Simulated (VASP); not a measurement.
Level of theory: PBEsol GGA, VASP's PBE PAW potentials (set 64) (plane waves; VASP). For the alloy's cell: Numerical set-up: 400 eV cut-off, 8×8×15 Γ-centred mesh, tetrahedra with Blöchl corrections, potentials Pd Au.

| end member | E (eV/atom) | V (Å³/atom) | gap (eV) |
|---|---|---|---|
| Au (fcc) | -3.9238 | 16.99 | 0.00 |
| Pd (fcc) | -5.9608 | 14.51 | 0.00 |

A hypothetical ordered fcc-based cell with a fraction 0.25 of the second end member relaxes to

Au$_{3}$Pd is taken in the orthorhombic space group Cmmm (No. 65), Pearson symbol oS8. Cell: a = 5.679 Å, b = 8.031 Å, c = 2.861 Å, α = β = γ = 90.00°. Pd on 2a sees 10 Au at 2.840–2.845 Å and 2 Pd at 2.861 Å (cuboctahedral). Au1 on 4f is coordinated by 8 Au at 2.840–2.861 Å and 4 Pd at 2.845 Å (cuboctahedral). Au2 on 2b has 2 Pd at 2.840 Å and 10 Au at 2.845–2.861 Å (cuboctahedral). (Neighbours: up to the widest gap in distance over summed covalent radii, below 1.35, at either atom.)
(The calculation used a cell of 4 atoms; values per cell refer to that cell.)

Unless said otherwise, spin-orbit coupling is left out, though it shifts the bands of the heavy elements here.

Problem. Estimate the mixing energy and the gap, and work out the deviation from a linear volume from the cell given above.

Solution. Its energy is -4.4937 eV/atom, so the mixing energy is -61 meV/atom. The volume of 16.31 Å³/atom lies -0.4 % from the linear mean. The cell is without a gap at this level.
